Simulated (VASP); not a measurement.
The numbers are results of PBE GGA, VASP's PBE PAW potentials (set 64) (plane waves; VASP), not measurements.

VASP ran on this input.

File KPOINTS:
```
Regular mesh
0
G
 1 1 1
0 0 0
```

**INCAR**
```
ALGO = Fast
EDIFF = 1E-5
EDIFFG = -0.03
ENCUT = 400
GGA = PE
IBRION = 2
ISIF = 2
ISMEAR = 0
ISPIN = 2
ISYM = 0
LASPH = T
LCHARG = F
LMAXMIX = 4
LORBIT = 10
LREAL = Auto
LWAVE = F
MAGMOM = 62*0.0161
NELECT = 311.0
NELM = 100
NELMIN = 4
NSW = 120
NUPDOWN = 1
PREC = Normal
SIGMA = 0.05
SYSTEM = Pb31Te31
```

POSCAR:
```
Pb31Te31
1
   13.1200611136     0.0000000000     0.0000000000
    0.0000000000    13.1200611136    -0.0000000000
   -0.0000000000    -0.0000000000    13.1200611136
Te Pb
31 31
Direct
  0.7497611197   0.2502369423   0.2381747345
  0.0000009081   0.5000012049   0.2354679188
  0.0000028291   0.2486218179   0.4897922435
  0.2502360096   0.2502393569   0.2381681701
  0.7497644398   0.7497614665   0.2381714009
  0.9999996637   0.0000052409   0.2398547574
  0.5000038860   0.2465704795   0.4877332348
  0.7534362927   0.5000006628   0.4877295718
  0.0000008029   0.7513832415   0.4897912271
  0.7493238372   0.2506814248   0.7432088838
  0.9999999964   0.4999978305   0.7415373844
  0.0000006173   0.2467769600   0.9912737742
  0.2502386700   0.7497616755   0.2381720392
  0.4999997942   0.9999982266   0.2354707544
  0.2465642390   0.4999997710   0.4877349231
  0.5000000244   0.7534396564   0.4877294120
  0.7513787927   0.0000018884   0.4897908791
  0.2506744903   0.2506773799   0.7432013003
  0.5000009043   0.4999999421   0.7282118224
  0.7493246696   0.7493255541   0.7432069492
  0.9999991115   0.9999988500   0.7394383409
  0.4999997257   0.2329055278   0.9920208796
  0.7670954828   0.5000011064   0.9920162871
  0.9999991293   0.7532231368   0.9912725897
  0.2486175126   0.0000022914   0.4897931131
  0.2506765500   0.7493201051   0.7432067544
  0.4999985384   0.0000011913   0.7415403215
  0.2329017452   0.4999984390   0.9920153760
  0.4999995013   0.7671008607   0.9920174133
  0.7532220969   0.0000029353   0.9912705458
  0.2467767248   0.0000010628   0.9912733871
  0.4999867332   0.9999934853   0.9976092373
  0.7435348796   0.2564584663   0.0068733823
  0.7666435759   0.9999993017   0.2544235199
  0.9999902630   0.0000006495   0.9922094032
  0.2564565111   0.2564420117   0.0068811643
  0.7435580782   0.7435403792   0.0068791731
  0.2333593344   0.0000039541   0.2544263445
  0.4999979321   0.2169713888   0.2555555936
  0.7830263133   0.5000030316   0.2555641582
  0.5000048133   0.0000004643   0.5217667616
  0.7438985903   0.2560818729   0.5093833237
  0.7560715312   0.0000027008   0.7659948324
  0.9999988102   0.4999841526   0.9976101839
  0.2564616574   0.7435257532   0.0068687740
  0.9999882745   0.2333813486   0.2544212875
  0.2169752850   0.5000135190   0.2555540831
  0.5000003041   0.7830296519   0.2555481725
  0.0000049153   0.0000010033   0.5212951672
  0.2560928581   0.2560908804   0.5093743934
  0.4999990357   0.4999916613   0.5093003877
  0.7438975549   0.7439016365   0.5093928656
  0.2439647368   0.9999611355   0.7660321287
  0.4999913770   0.2453711636   0.7723002134
  0.7546427619   0.5000030092   0.7723045436
  0.9999926468   0.7666491343   0.2544207444
  0.9999969749   0.4999963426   0.5217653772
  0.2560840513   0.7439053380   0.5093689389
  0.0000029604   0.2439298715   0.7660018395
  0.2453639177   0.5000124213   0.7722936576
  0.5000060972   0.7546441570   0.7723013769
  0.0000091195   0.7560738850   0.7659925815
```

POTCAR, in this order: Te Pb (PBE.64 set). Program: vasp_gam.

The resulting files:

File OSZICAR:
```
...
DAV:   1    -0.214101041575E+03   -0.76507E-02   -0.99591E-01   752   0.158E+00    0.552E-01
RMM:   2    -0.214105869224E+03   -0.48276E-02   -0.61877E-02   764   0.386E-01    0.203E-01
RMM:   3    -0.214107033130E+03   -0.11639E-02   -0.12407E-02   841   0.155E-01    0.208E-01
RMM:   4    -0.214107131958E+03   -0.98828E-04   -0.16019E-03   867   0.613E-02    0.136E-01
RMM:   5    -0.214107114827E+03    0.17131E-04   -0.35494E-04   797   0.307E-02    0.604E-02
RMM:   6    -0.214107127097E+03   -0.12270E-04   -0.13069E-04   765   0.178E-02    0.269E-02
RMM:   7    -0.214107130071E+03   -0.29738E-05   -0.24500E-05   464   0.818E-03
  11 F= -.21410713E+03 E0= -.21410713E+03  d E =-.137396E-01  mag=     1.0000
       N       E                     dE             d eps       ncg     rms          rms(c)
DAV:   1    -0.214108217766E+03   -0.10907E-02   -0.37403E-01   760   0.972E-01    0.342E-01
RMM:   2    -0.214110058296E+03   -0.18405E-02   -0.23611E-02   766   0.238E-01    0.126E-01
RMM:   3    -0.214110506238E+03   -0.44794E-03   -0.47381E-03   841   0.951E-02    0.126E-01
RMM:   4    -0.214110542968E+03   -0.36730E-04   -0.60500E-04   866   0.379E-02    0.823E-02
RMM:   5    -0.214110539163E+03    0.38046E-05   -0.13541E-04   775   0.189E-02    0.363E-02
RMM:   6    -0.214110544338E+03   -0.51752E-05   -0.44782E-05   547   0.108E-02
  12 F= -.21411054E+03 E0= -.21411054E+03  d E =-.171539E-01  mag=     1.0000
       N       E                     dE             d eps       ncg     rms          rms(c)
DAV:   1    -0.214110491183E+03    0.47980E-04   -0.79931E-02   864   0.449E-01    0.160E-01
RMM:   2    -0.214110884655E+03   -0.39347E-03   -0.51568E-03   768   0.110E-01    0.606E-02
RMM:   3    -0.214110985922E+03   -0.10127E-03   -0.10562E-03   843   0.444E-02    0.584E-02
RMM:   4    -0.214110994320E+03   -0.83979E-05   -0.13095E-04   781   0.177E-02    0.365E-02
RMM:   5    -0.214110995230E+03   -0.90946E-06   -0.29365E-05   480   0.903E-03
  13 F= -.21411100E+03 E0= -.21411100E+03  d E =-.176048E-01  mag=     1.0000
       N       E                     dE             d eps       ncg     rms          rms(c)
DAV:   1    -0.214114525737E+03   -0.35314E-02   -0.60768E-01   800   0.120E+00    0.554E-01
RMM:   2    -0.214117553435E+03   -0.30277E-02   -0.36485E-02   754   0.290E-01    0.148E-01
RMM:   3    -0.214118207758E+03   -0.65432E-03   -0.71777E-03   854   0.120E-01    0.117E-01
RMM:   4    -0.214118249096E+03   -0.41339E-04   -0.91734E-04   842   0.472E-02    0.710E-02
RMM:   5    -0.214118233724E+03    0.15372E-04   -0.22221E-04   776   0.248E-02    0.362E-02
RMM:   6    -0.214118239059E+03   -0.53348E-05   -0.71760E-05   655   0.133E-02
  14 F= -.21411824E+03 E0= -.21411824E+03  d E =-.724383E-02  mag=     1.0000
       N       E                     dE             d eps       ncg     rms          rms(c)
DAV:   1    -0.214118447370E+03   -0.21365E-03   -0.11649E-01   800   0.526E-01    0.244E-01
RMM:   2    -0.214119035800E+03   -0.58843E-03   -0.71177E-03   754   0.128E-01    0.661E-02
RMM:   3    -0.214119170195E+03   -0.13439E-03   -0.14514E-03   860   0.532E-02    0.543E-02
RMM:   4    -0.214119179006E+03   -0.88108E-05   -0.18145E-04   782   0.210E-02    0.334E-02
RMM:   5    -0.214119176108E+03    0.28975E-05   -0.45032E-05   559   0.113E-02
  15 F= -.21411918E+03 E0= -.21411918E+03  d E =-.818088E-02  mag=     1.0000
       N       E                     dE             d eps       ncg     rms          rms(c)
DAV:   1    -0.214121526090E+03   -0.23471E-02   -0.51633E-01   768   0.111E+00    0.443E-01
RMM:   2    -0.214124106257E+03   -0.25802E-02   -0.30545E-02   755   0.270E-01    0.122E-01
RMM:   3    -0.214124653588E+03   -0.54733E-03   -0.58953E-03   838   0.111E-01    0.116E-01
RMM:   4    -0.214124680884E+03   -0.27296E-04   -0.80251E-04   848   0.451E-02    0.743E-02
RMM:   5    -0.214124663669E+03    0.17215E-04   -0.18774E-04   770   0.227E-02    0.331E-02
RMM:   6    -0.214124666809E+03   -0.31401E-05   -0.65096E-05   600   0.129E-02
  16 F= -.21412467E+03 E0= -.21412467E+03  d E =-.549070E-02  mag=     1.0000
       N       E                     dE             d eps       ncg     rms          rms(c)
DAV:   1    -0.214115154204E+03    0.95095E-02   -0.20109E+00   752   0.219E+00    0.885E-01
RMM:   2    -0.214125207540E+03   -0.10053E-01   -0.11909E-01   754   0.535E-01    0.241E-01
RMM:   3    -0.214127378328E+03   -0.21708E-02   -0.23301E-02   840   0.221E-01    0.233E-01
RMM:   4    -0.214127497003E+03   -0.11867E-03   -0.31331E-03   849   0.891E-02    0.152E-01
RMM:   5    -0.214127426783E+03    0.70220E-04   -0.71797E-04   789   0.444E-02    0.798E-02
RMM:   6    -0.214127434309E+03   -0.75262E-05   -0.27227E-04   818   0.255E-02    0.354E-02
RMM:   7    -0.214127435725E+03   -0.14157E-05   -0.45567E-05   556   0.109E-02
  17 F= -.21412744E+03 E0= -.21412744E+03  d E =-.825962E-02  mag=     1.0000
       N       E                     dE             d eps       ncg     rms          rms(c)
DAV:   1    -0.214126986626E+03    0.44768E-03   -0.19679E-01   768   0.686E-01    0.271E-01
RMM:   2    -0.214127954145E+03   -0.96752E-03   -0.11448E-02   753   0.166E-01    0.747E-02
RMM:   3    -0.214128157460E+03   -0.20331E-03   -0.21965E-03   832   0.684E-02    0.719E-02
RMM:   4    -0.214128170924E+03   -0.13465E-04   -0.30799E-04   845   0.276E-02    0.475E-02
RMM:   5    -0.214128162536E+03    0.83884E-05   -0.70741E-05   631   0.140E-02
  18 F= -.21412816E+03 E0= -.21412816E+03  d E =-.898643E-02  mag=     1.0000
       N       E                     dE             d eps       ncg     rms          rms(c)
DAV:   1    -0.214129131145E+03   -0.96022E-03   -0.37840E-01   752   0.938E-01    0.353E-01
RMM:   2    -0.214130911468E+03   -0.17803E-02   -0.23204E-02   759   0.227E-01    0.115E-01
RMM:   3    -0.214131389202E+03   -0.47773E-03   -0.51622E-03   857   0.939E-02    0.123E-01
RMM:   4    -0.214131413420E+03   -0.24218E-04   -0.59935E-04   847   0.369E-02    0.904E-02
RMM:   5    -0.214131390150E+03    0.23270E-04   -0.14083E-04   741   0.186E-02    0.503E-02
RMM:   6    -0.214131391128E+03   -0.97797E-06   -0.87352E-05   635   0.126E-02
  19 F= -.21413139E+03 E0= -.21413139E+03  d E =-.322859E-02  mag=     1.0000
       N       E                     dE             d eps       ncg     rms          rms(c)
DAV:   1    -0.214131221322E+03    0.16883E-03   -0.12797E-01   800   0.546E-01    0.209E-01
RMM:   2    -0.214131807810E+03   -0.58649E-03   -0.81225E-03   761   0.133E-01    0.733E-02
RMM:   3    -0.214131986613E+03   -0.17880E-03   -0.19139E-03   860   0.557E-02    0.738E-02
RMM:   4    -0.214131991688E+03   -0.50752E-05   -0.19864E-04   792   0.220E-02    0.507E-02
RMM:   5    -0.214131986837E+03    0.48511E-05   -0.58569E-05   572   0.116E-02
  20 F= -.21413199E+03 E0= -.21413199E+03  d E =-.382430E-02  mag=     1.0000
       N       E                     dE             d eps       ncg     rms          rms(c)
DAV:   1    -0.214133027790E+03   -0.10361E-02   -0.10041E-01   848   0.473E-01    0.216E-01
RMM:   2    -0.214133517341E+03   -0.48955E-03   -0.58572E-03   752   0.114E-01    0.616E-02
RMM:   3    -0.214133623535E+03   -0.10619E-03   -0.11655E-03   851   0.473E-02    0.487E-02
RMM:   4    -0.214133631768E+03   -0.82330E-05   -0.15738E-04   748   0.189E-02    0.299E-02
RMM:   5    -0.214133629866E+03    0.19017E-05   -0.33925E-05   497   0.937E-03
  21 F= -.21413363E+03 E0= -.21413363E+03  d E =-.164303E-02  mag=     1.0000
       N       E                     dE             d eps       ncg     rms          rms(c)
DAV:   1    -0.214133888685E+03   -0.25692E-03   -0.39467E-02   848   0.296E-01    0.137E-01
RMM:   2    -0.214134082041E+03   -0.19336E-03   -0.23180E-03   752   0.719E-02    0.384E-02
RMM:   3    -0.214134126223E+03   -0.44182E-04   -0.47902E-04   846   0.300E-02    0.306E-02
RMM:   4    -0.214134129604E+03   -0.33805E-05   -0.61936E-05   576   0.121E-02
  22 F= -.21413413E+03 E0= -.21413413E+03  d E =-.214277E-02  mag=     1.0000
```

### OUTCAR
```
------------------------ aborting loop because EDIFF is reached ----------------------------------------
  FORCE on cell =-STRESS in cart. coord.  units (eV):
  Direction    XX          YY          ZZ          XY          YZ          ZX
  --------------------------------------------------------------------------------------
  Total       24.3600348     24.3266568     79.9334859     -0.0100300     -0.0164078     -0.0205819
  in kB       17.2814792     17.2578002     56.7063588     -0.0071155     -0.0116400     -0.0146012
  external PRESSURE =      30.4152127 kB  Pullay stress =       0.0000000 kB
  volume of cell :     2258.43
      direct lattice vectors                 reciprocal lattice vectors
    13.120061114  0.000000000  0.000000000     0.076219157  0.000000000  0.000000000
     0.000000000 13.120061114  0.000000000     0.000000000  0.076219157  0.000000000
     0.000000000  0.000000000 13.120061114     0.000000000  0.000000000  0.076219157
  FREE ENERGIE OF THE ION-ELECTRON SYSTEM (eV)
  ---------------------------------------------------
  free  energy   TOTEN  =      -214.1341296037 eV

  energy  without entropy=     -214.1341295911  energy(sigma->0) =     -214.13412960

 total charge

# of ion       s       p       d       tot
------------------------------------------
    1        1.364   2.038   0.016   3.418
    2        1.377   2.011   0.018   3.406
    3        1.366   2.028   0.014   3.408
    4        1.364   2.038   0.016   3.418
    5        1.364   2.038   0.016   3.418
    6        1.367   2.036   0.017   3.420
    7        1.366   2.033   0.015   3.413
    8        1.366   2.033   0.015   3.413
    9        1.366   2.028   0.014   3.408
   10        1.365   2.028   0.016   3.409
   11        1.368   2.023   0.016   3.407
   12        1.363   2.040   0.017   3.419
   13        1.364   2.038   0.016   3.418
   14        1.377   2.011   0.018   3.406
   15        1.366   2.033   0.015   3.413
   16        1.366   2.033   0.015   3.413
   17        1.366   2.028   0.014   3.408
   18        1.365   2.028   0.016   3.409
   19        1.377   1.997   0.014   3.388
   20        1.365   2.028   0.016   3.408
   21        1.367   2.029   0.016   3.412
   22        1.369   2.025   0.017   3.411
   23        1.369   2.025   0.017   3.411
   24        1.363   2.039   0.017   3.419
   25        1.366   2.028   0.014   3.408
   26        1.365   2.028   0.016   3.409
   27        1.368   2.023   0.016   3.407
   28        1.369   2.025   0.017   3.411
   29        1.369   2.025   0.017   3.411
   30        1.363   2.040   0.017   3.419
   31        1.363   2.040   0.017   3.419
   32        1.798   1.038   0.117   2.953
   33        1.798   1.041   0.118   2.957
   34        1.799   1.042   0.117   2.958
   35        1.801   1.025   0.121   2.947
   36        1.798   1.041   0.118   2.957
   37        1.798   1.041   0.118   2.957
   38        1.799   1.042   0.117   2.958
   39        1.788   1.078   0.103   2.969
   40        1.788   1.078   0.103   2.970
   41        1.801   1.021   0.113   2.935
   42        1.796   1.025   0.108   2.930
   43        1.797   1.041   0.109   2.947
   44        1.798   1.038   0.117   2.952
   45        1.798   1.041   0.118   2.957
   46        1.799   1.042   0.117   2.958
   47        1.788   1.078   0.104   2.970
   48        1.788   1.078   0.103   2.969
   49        1.799   1.025   0.110   2.933
   50        1.796   1.025   0.108   2.930
   51        1.794   1.038   0.096   2.928
   52        1.796   1.025   0.108   2.930
   53        1.797   1.041   0.109   2.947
   54        1.793   1.044   0.102   2.939
   55        1.793   1.044   0.102   2.940
   56        1.799   1.042   0.117   2.958
   57        1.801   1.021   0.113   2.935
   58        1.796   1.025   0.108   2.930
   59        1.797   1.042   0.109   2.948
   60        1.793   1.044   0.102   2.940
   61        1.793   1.044   0.102   2.939
   62        1.797   1.041   0.109   2.947
--------------------------------------------------
tot         98.047  95.189   3.906 197.141

 magnetization (x)

# of ion       s       p       d       tot
------------------------------------------
    1       -0.000   0.002   0.001   0.002
    2        0.010  -0.005   0.001   0.006
    3        0.000   0.004   0.000   0.004
    4       -0.000   0.002   0.001   0.002
    5       -0.000   0.002   0.001   0.002
    6        0.003  -0.001  -0.000   0.001
    7        0.000   0.012   0.001   0.013
    8        0.000   0.012   0.001   0.013
    9        0.000   0.004   0.000   0.004
   10       -0.000  -0.001   0.000  -0.001
   11        0.005   0.002   0.000   0.007
   12        0.000  -0.001   0.000  -0.001
   13       -0.000   0.002   0.001   0.002
   14        0.010  -0.005   0.001   0.006
   15        0.000   0.012   0.001   0.013
   16        0.000   0.012   0.001   0.013
   17        0.000   0.004   0.000   0.004
   18       -0.000  -0.001   0.000  -0.001
   19        0.008  -0.004   0.000   0.004
...
```
(Selected blocks of OUTCAR.)

### CONTCAR
```
Pb31Te31
   1.00000000000000
    13.1200611136000003    0.0000000000000000    0.0000000000000000
     0.0000000000000000   13.1200611136000003    0.0000000000000000
     0.0000000000000000    0.0000000000000000   13.1200611136000003
  Te              Pb
    31    31
Direct
     0.7514298919065961    0.2485665424560989    0.2359180126550381
     0.0000102104033989    0.5000127224763473    0.2374260234513461
     0.0000149225942231    0.2495152071016478    0.4847013985894923
     0.2485736958207642    0.2485834416299141    0.2359652412209123
     0.7514217639128687    0.7514350733523364    0.2359430207121672
     0.0000248991031542    0.0000226916619129    0.2337712950512082
     0.5000315224511975    0.2465969601934698    0.4793640074637113
     0.7533682147585529    0.4999975504723198    0.4793514751525022
     0.9999892153849489    0.7504571567172503    0.4847500000744075
     0.7493354892458242    0.2507939748066222    0.7385397531539442
     0.9999975396667599    0.5000575044678423    0.7385264688559706
     0.9999765432637424    0.2481115150053518    0.9911636929766148
     0.2485566605727425    0.7514463827084370    0.2359481247645080
     0.5000165708889942    0.0000023156359498    0.2374589596157239
     0.2466203335846031    0.4999885976557732    0.4793214816299992
     0.5000239229318658    0.7533650826950578    0.4794271515044987
     0.7504810401173737    0.9999753744905292    0.4847372083653116
     0.2510049858369642    0.2510437751005093    0.7386535893669921
     0.5000109992584743    0.5000114257985999    0.7194150034553093
     0.7492295934704671    0.7492280908185407    0.7386319575110848
     0.0000182525042471    0.0001566495993326    0.7392915022639097
     0.5000222511440825    0.2445346848171703    0.9989837585218370
     0.7554760942727683    0.4999742099195194    0.9989511625727375
     0.0000018959229474    0.7519335040966056    0.9913339205433525
     0.2495325901282813    0.9999870428699761    0.4847198240534981
     0.2507704761184859    0.7493358213518857    0.7385458219778925
     0.5000017618789924    0.0000130032710328    0.7385655846693407
     0.2445208927021139    0.5000000625417563    0.9989495088386212
     0.4999919772471634    0.7554827476004556    0.9989405839704054
     0.7518996183587281    0.0000051726385822    0.9912212424844175
     0.2480757247262795    0.0000120105420989    0.9911926036800411
     0.4999541389105369    0.9999616210899039    0.0050388504843296
     0.7488604103815282    0.2510030674411498    0.0124981630430302
     0.7551572183496357    0.9999882866791305    0.2606183702988124
     0.9998993412863927    0.9998723866060343    0.0057318250315169
     0.2512893526957931    0.2509804164161074    0.0125780071342433
     0.7488529651727002    0.7486774413905551    0.0125585307892690
     0.2448990102546622    0.9998334957298556    0.2606615781634905
     0.4999664630414169    0.2377098495440943    0.2524894355448770
     0.7623164176592598    0.4999523264591571    0.2525263857269844
     0.4996316876286592    0.0001034435068648    0.5135183163032558
     0.7459381721221086    0.2542483917075675    0.5139876967231726
     0.7494309715320717    0.9999847913832474    0.7680026431487352
     0.0000181839333388    0.4997015271681448    0.0049397397365129
     0.2511848581259097    0.7487162164885233    0.0125954077895105
     0.9999954617680973    0.2450327206262109    0.2605969727972910
     0.2377105096712433    0.4998883536548311    0.2525015569491187
     0.5000508106494714    0.7623200860929922    0.2525618083599188
     0.9994320750285842    0.0000667586021751    0.5144547428616314
     0.2543298523800864    0.2542001800693591    0.5141007778214177
     0.4999991745193819    0.5001505833388948    0.4949545313981547
     0.7460116653042002    0.7458693582863168    0.5140556692814334
     0.2505340446201331    0.9999296807497950    0.7680433547621046
     0.4999028189078162    0.2524097914152220    0.7766889297625896
     0.7475562370009280    0.4999554667433339    0.7767472524731237
     0.9999854329778211    0.7551747219863072    0.2607095117432691
     0.9999511255201297    0.5001637716620181    0.5135026678833389
     0.2543533573425984    0.7458897498367266    0.5139824153786341
     0.9999671970429107    0.2506804694453238    0.7680637380024367
     0.2524523656381467    0.4999037219929137    0.7767052202996811
     0.4999366171359643    0.7474863282346568    0.7767264719516161
     0.0000025130208929    0.7494987012596630    0.7681500494097082
```

The cell is charged, with a uniform compensating background. The supercell is sampled at Γ alone, which is coarse: total energies, pressure and levels can be off, energies of defects by several tenths of an eV.

The cell is a supercell with a defect, built from PbTe (rock salt): vac_Te-vac_Pb, charge -1.
